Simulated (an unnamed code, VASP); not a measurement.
**Ga2SnSeS4 (1T-SnSSe under alpha-Ga2S3 ferroelectric layer, AA'): VASP beside the unnamed code**

Wanted: the spread between two codes on one cell, functional and k mesh. The cell is taken from a series of runs on this material, whose earlier steps may have relaxed, scaled, displaced or heated it; both programs get it as it stands.

Method: plane waves, with VASP 6.6.1 beside it; PBE with D3(BJ), in the unnamed code.

### 1. Set-up

The cell holds 8 atoms: 1 Se, 1 Sn, 4 S and 2 Ga. Cell: a = 3.658 Å, b = 3.658 Å, c = 30.692 Å, α = 90.0°, β = 90.0°, γ = 120.0°. Vacuum lies along c.

### 2. The unnamed code: single point, PBE with D3(BJ)

The unnamed code runs on its default PAW (the set named soft_2) files.

A single point takes one fixed geometry, so differences don't come from the geometry; what else differs is listed under the comparison.

File input.yaml:

```yaml
crystal:
  lattice:
    - [3.658162585, 0.0, 0.0]
    - [-1.8290812925, 3.1680617298, 0.0]
    - [0.0, 0.0, 30.6916992784]
  atoms:
    - { symbol: Se, position: [0.6666666667, 0.3333333333, 0.2932388956] }
    - { symbol: Sn, position: [0.0, 0.0, 0.3469823142] }
    - { symbol: S, position: [0.3333333333, 0.6666666667, 0.3955798144] }
    - { symbol: S, position: [0.3333333333, 0.6666666667, 0.514932918] }
    - { symbol: Ga, position: [0.0, 0.0, 0.5485304982] }
    - { symbol: S, position: [0.0, 0.0, 0.6204014896] }
    - { symbol: Ga, position: [0.6666666667, 0.3333333333, 0.6700186793] }
    - { symbol: S, position: [0.3333333333, 0.6666666667, 0.7067611044] }
kpoints:
  mp_grid: { grid: [18, 18, 1] }
  band_path:
    path: [[0, 0, 0], [0.5, 0, 0], [0.33333333, 0.33333333, 0], [0, 0, 0]]
    npoints: 16
hamiltonian:
  xc: pbe
  dispersion: d3bj
scf:
  occupations: { method: fermi_dirac, width: 0.02585 }
  convergence: { dr2_threshold: 1.0e-10 }
efield:
  axis: 3
  dipole_correction: true
  ramp_position: 0.97
  ramp_width: 0.06
  amplitude: 0
output:
  dos: { projected: true, e_range: [-6, 5] }
  write_potential: true
  write_density: true
  volumetric_format: npy
  elf: true
```

Run with:

```
dft run input.yaml --threads 4 --pin off --max-ram 8192MiB --backend cpu --events-out ev --progress --plain --runs-dir out
```

Numbers of over 12 decimals in the logs are rounded to 6 here.

Log:

```text
Engine: dft, x86_64-unknown-linux-gnu
Pseudopotentials: kind: paw
Pseudopotential: Se, paw, valence charge 16, recommended cutoff 420 eV (normal), Se.paw
Pseudopotential: Sn, paw, valence charge 14, recommended cutoff 420 eV (normal), Sn.paw
Pseudopotential: S, paw, valence charge 6, recommended cutoff 420 eV (normal), S.paw
Pseudopotential: Ga, paw, valence charge 13, recommended cutoff 420 eV (normal), Ga.paw
Functional definition: PBE
  parameter kappa = 0.804
  parameter beta = 0.066725
  exchange = pbe_x(kappa = kappa, mu = beta*pi^2/3)
  correlation = pbe_c(beta = beta)
Crystal: 8 atoms, lattice volume = 355.695 Å³
Basis set: ecut = 420 eV, 6871 PW (Γ)
Bands: 48, of which v1, the nominal top of the filled ones, is band 40 counted from 1 (39 counted from 0)
Symmetry: 6 space group operations
Space group: P3m1 (ITA 156), of the structure as read, at distance tolerance 7.1e-5 Å
k-points: 37 of 324 (time reversal used)
Non-local potential: Se, projectors of the file, l = 0: 2, l = 1: 2, l = 2: 3, l = 3: 1
Non-local potential: Sn, projectors of the file, l = 0: 2, l = 1: 2, l = 2: 2, l = 3: 2
Non-local potential: S, projectors of the file, l = 0: 2, l = 1: 2, l = 2: 2
Non-local potential: Ga, projectors of the file, l = 0: 2, l = 1: 2, l = 2: 3, l = 3: 1
PAW form: soft (Blöchl's): semilocal exchange-correlation on the pseudo side does not see the compensation charge
PAW one-centre angular grid: Se, 590 points (default); XC on 64 Gauss nodes
PAW one-centre angular grid: Sn, 590 points (default); XC on 64 Gauss nodes
PAW one-centre angular grid: S, 110 points (default); XC on 64 Gauss nodes
PAW one-centre angular grid: Ga, 590 points (default); XC on 64 Gauss nodes
Initial density: superposition of atomic densities (neutral atoms: chi_scale 0, normalization atom), corrected by the library's trained network
Initial wavefunctions: pseudopotential atomic-orbital guess
Functional: x = pbe(κ = 0.804, μ = 0.219515), c = pbe(β = 0.066725)
SCF iter   1: F=—  HF=-22673.630172 eV  |F-HF|=—  |Δ(HF+E_count)|=         —  Δρ=1.50e-3  dr2=6.24e-2  ethr=1.77e-3  p=-0.082 e·Å  D=-4.15e-2 V/Å  ΔV_dip=1.27 eV  dr2_dipole=4.90e-4  V_vac-E_F(+/−)=6.39/5.12 eV  ⟨swp⟩=9.9  Hψ=8497  notcnv=0  defer=7
efield: sawtooth ramp at fractional position 0.9700 (set: `efield.ramp_position`, or a place that a band, a saddle search or an elastic batch's reference lends), width 0.0600; the density the first Hamiltonian is built on has a dipole p = -0.082 e·Å; the dipole correction subtracts the counter field D = -4.15e-2 V/Å, which shifts the + side's vacuum level by +1.27 eV against the − side's; the planar-averaged density in the ramp window peaks in size at 1.1e-5 e/Å³
preconditioner: auto → Resta (q_TF=auto, 2.128 Å⁻¹)  ε∞=2.3  [insulator: Δε(μ)=0.816 eV  Ē_g=14.244 eV  σ=0.026 eV  W_gap=1.00  n_scr=62 (ndim 8)  ℏωp=16.5 eV  f_vac=0.501  D(μ)=0.00/eV (n_scr^D=0)  ε∞_Penn≈2.3  vacuum switching on, ρ_ref=1.5e-2 e/Å³]
SCF iter   2: F=—  HF=-22673.631600 eV  |F-HF|=—  |Δ(HF+E_count)|=   1.43e-3  Δρ=1.43e-3  dr2=6.91e-2  ethr=7.80e-5  p=-0.094 e·Å  D=-4.78e-2 V/Å  ΔV_dip=1.47 eV  dr2_dipole=1.08e-3  V_vac-E_F(+/−)=6.70/5.23 eV  ⟨swp⟩=3.8  Hψ=2998  notcnv=0  defer=99
SCF iter   3: F=—  HF=-22673.624648 eV  |F-HF|=—  |Δ(HF+E_count)|=   6.95e-3  Δρ=5.02e-4  dr2=4.21e-3  ethr=7.80e-5  p=-0.102 e·Å  D=-5.21e-2 V/Å  ΔV_dip=1.60 eV  dr2_dipole=6.29e-7  V_vac-E_F(+/−)=6.65/5.05 eV  ⟨swp⟩=3.1  Hψ=2236  notcnv=0  defer=99
SCF iter   4: F=—  HF=-22673.624397 eV  |F-HF|=—  |Δ(HF+E_count)|=   2.51e-4  Δρ=2.15e-4  dr2=4.08e-4  ethr=5.26e-6  p=-0.106 e·Å  D=-5.37e-2 V/Å  ΔV_dip=1.65 eV  dr2_dipole=5.74e-5  V_vac-E_F(+/−)=6.71/5.06 eV  ⟨swp⟩=2.0  Hψ=2433  notcnv=0  defer=99
SCF iter   5: F=—  HF=-22673.624460 eV  |F-HF|=—  |Δ(HF+E_count)|=   6.33e-5  Δρ=9.64e-5  dr2=1.40e-4  ethr=5.09e-7  p=-0.111 e·Å  D=-5.63e-2 V/Å  ΔV_dip=1.73 eV  dr2_dipole=6.92e-5  V_vac-E_F(+/−)=6.75/5.03 eV  ⟨swp⟩=2.1  Hψ=2532  notcnv=0  defer=98
SCF iter   6: F=—  HF=-22673.624460 eV  |F-HF|=—  |Δ(HF+E_count)|=   1.30e-7  Δρ=6.77e-5  dr2=5.17e-5  ethr=1.75e-7  p=-0.108 e·Å  D=-5.51e-2 V/Å  ΔV_dip=1.69 eV  dr2_dipole=2.13e-5  V_vac-E_F(+/−)=6.74/5.05 eV  ⟨swp⟩=2.1  Hψ=2072  notcnv=0  defer=96
SCF iter   7: F=—  HF=-22673.624459 eV  |F-HF|=—  |Δ(HF+E_count)|=   1.05e-6  Δρ=3.08e-5  dr2=6.16e-6  ethr=6.47e-8  p=-0.109 e·Å  D=-5.54e-2 V/Å  ΔV_dip=1.70 eV  dr2_dipole=1.33e-6  V_vac-E_F(+/−)=6.74/5.04 eV  ⟨swp⟩=2.0  Hψ=1859  notcnv=0  defer=96
SCF iter   8: F=—  HF=-22673.624556 eV  |F-HF|=—  |Δ(HF+E_count)|=   9.73e-5  Δρ=1.20e-5  dr2=7.21e-7  ethr=7.71e-9  p=-0.109 e·Å  D=-5.55e-2 V/Å  ΔV_dip=1.70 eV  dr2_dipole=1.74e-7  V_vac-E_F(+/−)=6.75/5.04 eV  ⟨swp⟩=2.2  Hψ=2316  notcnv=0  defer=96
SCF iter   9: F=—  HF=-22673.624557 eV  |F-HF|=—  |Δ(HF+E_count)|=   3.97e-7  Δρ=4.25e-6  dr2=7.77e-8  ethr=9.01e-10  p=-0.109 e·Å  D=-5.55e-2 V/Å  ΔV_dip=1.70 eV  dr2_dipole=4.75e-9  V_vac-E_F(+/−)=6.75/5.04 eV  ⟨swp⟩=2.0  Hψ=2370  notcnv=0  defer=96
SCF iter  10: F=—  HF=-22673.624557 eV  |F-HF|=—  |Δ(HF+E_count)|=   6.91e-8  Δρ=1.12e-6  dr2=4.63e-9  ethr=9.72e-11  p=-0.109 e·Å  D=-5.55e-2 V/Å  ΔV_dip=1.70 eV  dr2_dipole=3.47e-10  V_vac-E_F(+/−)=6.75/5.04 eV  ⟨swp⟩=2.0  Hψ=2971  notcnv=0  defer=96
SCF iter  11: F=—  HF=-22673.624557 eV  |F-HF|=—  |Δ(HF+E_count)|=   3.36e-9  Δρ=4.66e-7  dr2=1.08e-9  ethr=5.78e-12  p=-0.109 e·Å  D=-5.55e-2 V/Å  ΔV_dip=1.70 eV  dr2_dipole=3.80e-12  V_vac-E_F(+/−)=6.75/5.04 eV  ⟨swp⟩=2.1  Hψ=2973  notcnv=0  defer=96
SCF iter  12: F=—  HF=-22673.624557 eV  |F-HF|=—  |Δ(HF+E_count)|=  1.16e-10  Δρ=1.88e-7  dr2=3.22e-10  ethr=1.35e-12  p=-0.109 e·Å  D=-5.55e-2 V/Å  ΔV_dip=1.70 eV  dr2_dipole=2.95e-13  V_vac-E_F(+/−)=6.75/5.04 eV  ⟨swp⟩=2.0  Hψ=2786  notcnv=0  defer=96
SCF iter  13: F=—  HF=-22673.624557 eV  |F-HF|=—  |Δ(HF+E_count)|=  8.37e-11  Δρ=7.80e-8  dr2=1.09e-10  ethr=1.00e-12  p=-0.109 e·Å  D=-5.55e-2 V/Å  ΔV_dip=1.70 eV  dr2_dipole=1.91e-12  V_vac-E_F(+/−)=6.75/5.04 eV  ⟨swp⟩=13.8  Hψ=5837  notcnv=0
SCF iter  14: F=-22673.624557 eV  HF=-22673.624557 eV  |F-HF|=8.37e-11  |Δ(HF+E_count)|=  1.46e-11  Δρ=3.44e-8  dr2=6.72e-12  ethr=1.00e-12  p=-0.109 e·Å  D=-5.55e-2 V/Å  ΔV_dip=1.70 eV  dr2_dipole=1.93e-12  V_vac-E_F(+/−)=6.75/5.04 eV  ⟨swp⟩=2.0  Hψ=3184  notcnv=0
SCF 1 converged in 14 iterations: F = -22673.624557 eV  dr2 = 6.72e-12
  greatest PAW one-centre occupation: 1.000 electrons in one spin orbital (limit 2), on the Se atom at site 0 (counted from 0), in its partial waves of l = 2
NSCF: frozen V_eff on 49 k-points
efield: sawtooth ramp at fractional position 0.9700 (kept from the solve that this one continues, or follows in the run), width 0.0600; the density the first Hamiltonian is built on has a dipole p = -0.109 e·Å; the dipole correction subtracts the counter field D = -5.55e-2 V/Å, which shifts the + side's vacuum level by +1.70 eV against the − side's; the planar-averaged density in the ramp window peaks in size at 5.2e-6 e/Å³
WARN: The output density's exchange-correlation potential varies sharply where the density is thin. Do not read a vacuum level from v_tot or v_xc, or from such a field of the output density. On a cell that repeats whose density bears no net charge and no dipole along the vacuum's axis use v_es (v_loc + v_h of the components); under efield.dipole_correction with no amplitude use v_es + v_field, which holds any externa [...]
SCF converged after 14 iterations
Free energy (F): -22673.624557 eV
Harris-Foulkes:  -22673.624557 eV  (|F-HF|=8.37e-11)
Internal energy: -22673.624463 eV  (E = F + TS)
E sigma→0 (E₀):  -22673.624510 eV
Entropy (-TS):   -0.000094 eV (-0.012 meV/atom)
Fermi energy:    0.477926 eV
Dipole field:    D = -0.055505 V/Å  (p = -0.109105 e·Å, saw-weighted, corrected)
Work function:   Φ+ = 6.7464 eV   Φ− = 5.0428 eV
Levels:          The Fermi level and band energies are counted from a zero that moves with the ramp; work functions are not
--- Per-component energies (eV) ---
  E_band       = -1172.589010
  E_kinetic    = 963.300129
  E_local      = -68737.627158  (includes V_loc(G=0)·N_el)
  E_nonlocal   = 343.319953
  E_hartree    = 33957.810236
  E_xc         = -1009.486589
  E_vxc        = -655.552931  (∫ρ·V_xc dr)
  E_paw        = -12439.368364  (= ΣΔE_a)
  E_vpaw       = -999.638903  (= ΣTr[D̂ρ^β])
  E_aug_tail   = -0.000828  (compensation charges beyond the density's cutoff)
  E_efield     = 0.003028  (sawtooth field / dipole correction)
  E_vefield    = -2.009622  (∫n·V_field dr)
  E_ewald      = 24250.526886
  E_disp       = -2.101756  (pairwise vdW)
  E_smearing   = -0.000094  (= −TS)
  E_closure    = -0.000000  (closes the sum)
  Σ components = -22673.624557   (vs F -22673.624557, Δ=0.00e0)
--- Band table (eV; the first three rows and the last of 37) ---
  k-point 0: bands = [... 36 lower, 0.0083, 0.0083, 0.1042, 0.1042, 1.6236, 2.0598, 3.2205, 3.2562, ... 4 higher]
  k-point 1: bands = [... 36 lower, -0.1799, -0.1697, 0.0806, 0.2214, 1.8068, 2.2418, 3.3933, 3.4776, ... 4 higher]
  k-point 2: bands = [... 36 lower, -0.4295, -0.2286, -0.1359, 0.3086, 2.1268, 2.6192, 3.6748, 3.8428, ... 4 higher]
  k-point 36: bands = [... 36 lower, -1.4551, -1.4436, -1.4031, 0.0749, 1.5725, 2.9968, 3.7229, 4.8245, ... 4 higher]
```

Wall time 1.9 min (4 threads of Intel Xeon at 2.50GHz (Skylake/Cascade Lake), shared host); peak memory 1.2 GiB.

Reading the cycles: dr2 is the Hartree energy of the density residual (eV), the measure of convergence; HF is the Harris–Foulkes estimate of the energy, which meets the free energy F at convergence.

### 3. VASP: single point, PBE with D3(BJ)

The same cell, functional, mesh and smearing now go to VASP, with its own data sets.

Lines of VASP's logs that name or quote its potential files are left out.

File INCAR:

```
SYSTEM = Ga2SnSeS4
PREC = Accurate
ENCUT = 400
EDIFF = 1E-06
NELM = 120
ISMEAR = -1
SIGMA = 0.02585
LREAL = .FALSE.
ALGO = Normal
GGA = PE
IVDW = 12
NBANDS = 43
LORBIT = 11
LWAVE = .FALSE.
LCHARG = .FALSE.
ISIF = 2
LDIPOL = .TRUE.
IDIPOL = 3
DIPOL = 0.5 0.5 0.517
LVHAR = .TRUE.
LASPH = .TRUE.
GGA_COMPAT = .FALSE.
EFERMI = MIDGAP
NELMDL = -8
KPAR = 2
```

File POSCAR:

```
Ga2SnSeS4
1.0
    3.6581625850      0.0000000000      0.0000000000
   -1.8290812925      3.1680617298      0.0000000000
    0.0000000000      0.0000000000     30.6916992784
Se Sn S Ga
1 1 4 2
Direct
    0.6666666667      0.3333333333      0.2932388956
    0.0000000000      0.0000000000      0.3469823142
    0.3333333333      0.6666666667      0.3955798144
    0.3333333333      0.6666666667      0.5149329180
    0.0000000000      0.0000000000      0.6204014896
    0.3333333333      0.6666666667      0.7067611044
    0.0000000000      0.0000000000      0.5485304982
    0.6666666667      0.3333333333      0.6700186793
```

File KPOINTS:

```
Automatic mesh
0
Gamma
18 18 1
0 0 0
```

The projector-augmented-wave data sets are Se, Sn_d, S and Ga_d (PBE family, release 64).

Run with:

```
mpirun -np 2 vasp_std
```

Log:

```text
[banner, memory and clock lines left out]
running    2 mpi-ranks, on    1 nodes
 distrk:  each k-point on    1 cores,    2 groups
 distr:  one band on    1 cores,    1 groups

 POSCAR found type information on POSCAR SeSnS Ga
 POSCAR found :  4 types and       8 ions
 LDA part: xc-table for (Slater+PW92), standard interpolation
 POSCAR, INCAR and KPOINTS ok, starting setup
 FFT: planning ... GRIDC
 FFT: planning ... GRID_SOFT
 FFT: planning ... GRID
 WAVECAR not read
 entering main loop
       N       E                     dE             d eps       ncg     rms          rms(c)
DAV:   1     0.597585909679E+03    0.59759E+03   -0.27685E+04  3454   0.142E+03
DAV:   2     0.577322652513E+02   -0.53985E+03   -0.52514E+03  3820   0.363E+02
DAV:   3    -0.290324308568E+02   -0.86765E+02   -0.85721E+02  3811   0.154E+02
DAV:   4    -0.347344740461E+02   -0.57020E+01   -0.56683E+01  4596   0.415E+01
DAV:   5    -0.348723183815E+02   -0.13784E+00   -0.13765E+00  4436   0.619E+00
DAV:   6    -0.348782066210E+02   -0.58882E-02   -0.58866E-02  4762   0.113E+00
DAV:   7    -0.348783256431E+02   -0.11902E-03   -0.11900E-03  4492   0.172E-01
DAV:   8    -0.348783301170E+02   -0.44738E-05   -0.44735E-05  4762   0.302E-02    0.124E+01
DAV:   9    -0.335861811758E+02    0.12921E+01   -0.22756E+00  4868   0.247E+01    0.887E+00
DAV:  10    -0.335925449197E+02   -0.63637E-02   -0.23519E+00  4070   0.838E+00    0.208E+00
DAV:  11    -0.335432055419E+02    0.49339E-01   -0.40024E-01  4164   0.561E+00    0.142E+00
DAV:  12    -0.335399096937E+02    0.32958E-02   -0.60148E-02  4297   0.117E+00    0.517E-01
DAV:  13    -0.335400191445E+02   -0.10945E-03   -0.87177E-03  4204   0.705E-01    0.266E-01
DAV:  14    -0.335401462373E+02   -0.12709E-03   -0.13810E-03  3777   0.201E-01    0.988E-02
[...]
DAV:  21    -0.335405957162E+02   -0.57645E-04   -0.49375E-06  2847   0.704E-03    0.399E-03
DAV:  22    -0.335406070195E+02   -0.11303E-04   -0.40996E-07  2708   0.354E-03    0.116E-03
DAV:  23    -0.335406117582E+02   -0.47387E-05   -0.24769E-07  2570   0.193E-03    0.101E-03
DAV:  24    -0.335406140883E+02   -0.23301E-05   -0.53806E-08  2476   0.136E-03    0.548E-04
DAV:  25    -0.335406160921E+02   -0.20038E-05   -0.60609E-08  2483   0.111E-03    0.417E-04
DAV:  26    -0.335406174205E+02   -0.13285E-05   -0.37835E-08  2457   0.872E-04    0.218E-04
DAV:  27    -0.335406184295E+02   -0.10089E-05   -0.21776E-08  2292   0.640E-04    0.128E-04
DAV:  28    -0.335406187974E+02   -0.36793E-06   -0.69406E-09  2187   0.425E-04
   1 F= -.35642100E+02 E0= -.35642049E+02  d E =-.100445E-03
```

Hardware: 2 MPI ranks of Intel Xeon Platinum 8488C (Sapphire Rapids), shared host.

(Part 1 of 2 ends here.)

[Lines on the potential files, build, host, timing and source positions are cut from VASP's logs without a mark.]

[Logs are printed without paths, hosts, clocks, repeated set-up lines and the standing remarks that a program may print on its own settings, such as how far it seeks lower states.]

[Hosts, paths, dates, database ids (printed as entryN), source tags and the programs' standing remarks are cut or masked in the printed files.]

[VASP runs that did not converge can be left out without a line of their own.]
